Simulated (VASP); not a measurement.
Calculation: PBE GGA, VASP's PBE PAW potentials (set 64) (plane waves; VASP).

The input files of a VASP run:

POSCAR:
```
Pt
1
    0.0000000000     2.0160910000     2.0035670000
    1.9565410000     0.0000000000     2.0035670000
    1.9565410000     2.0160910000     0.0000000000
Pt
1
Direct
  0.0000000000   0.0000000000   0.0000000000
```

**INCAR**
```
ALGO = Normal
EDIFF = 1E-6
ENCUT = 400
GGA = PE
ISIF = 2
ISMEAR = 0
LASPH = .True.
LCHARG = .False.
LMAXMIX = 6
LREAL = .False.
LWAVE = .False.
NELECT = 10.5
NELM = 100
PREC = Accurate
SIGMA = 0.05
SYSTEM = Pt
```

File KPOINTS:
```
Automatic mesh
0
Gamma
14 14 14
0 0 0
```

POTCAR, in this order: Pt (PBE.64 set). Program: vasp_std.

The cell is charged (half an electron too many), with a uniform compensating background. Its energy and pressure therefore depend on the code's zero of the average potential, and aren't properties of real platinum. Unless said otherwise, spin-orbit coupling is left out, though it shifts the bands of the heavy elements here.

Problem. What does the run give for the energy per atom (σ→0), pressure, band gap (on the k-mesh)?

Solution. 
```json
{
 "energy per atom (σ→0)": "-0.736 eV/atom",
 "band gap (on the k-mesh)": "none (metal, semimetal or under 0.01 eV)",
 "pressure": "91.46 GPa"
}
```

OSZICAR:
```
...
DAV:   7    -0.749898532285E+00    0.34289E-01   -0.30763E-01  7746   0.487E+00    0.884E-01
DAV:   8    -0.753736513025E+00   -0.38380E-02   -0.22883E-03  9466   0.469E-01    0.101E+00
DAV:   9    -0.736889137971E+00    0.16847E-01   -0.79830E-02  7906   0.260E+00    0.154E-01
DAV:  10    -0.736890144987E+00   -0.10070E-05   -0.30426E-04  8494   0.200E-01    0.608E-02
DAV:  11    -0.736897520511E+00   -0.73755E-05   -0.18036E-05  8216   0.373E-02    0.107E-02
DAV:  12    -0.736896432199E+00    0.10883E-05   -0.25625E-06  4510   0.157E-02    0.170E-03
DAV:  13    -0.736896417899E+00    0.14300E-07   -0.16623E-07  3965   0.415E-03
   1 F= -.73689642E+00 E0= -.73631366E+00  d E =-.116551E-02
```

The crystal is fcc Pt with a slight orthorhombic strain: the three cubic axes differ in length. The cell was not relaxed at this level. The run is one of a series of settings (ISMEAR = 0, NELECT = 10.5, SIGMA = 0.05 against the base run), some of them coarse on purpose.
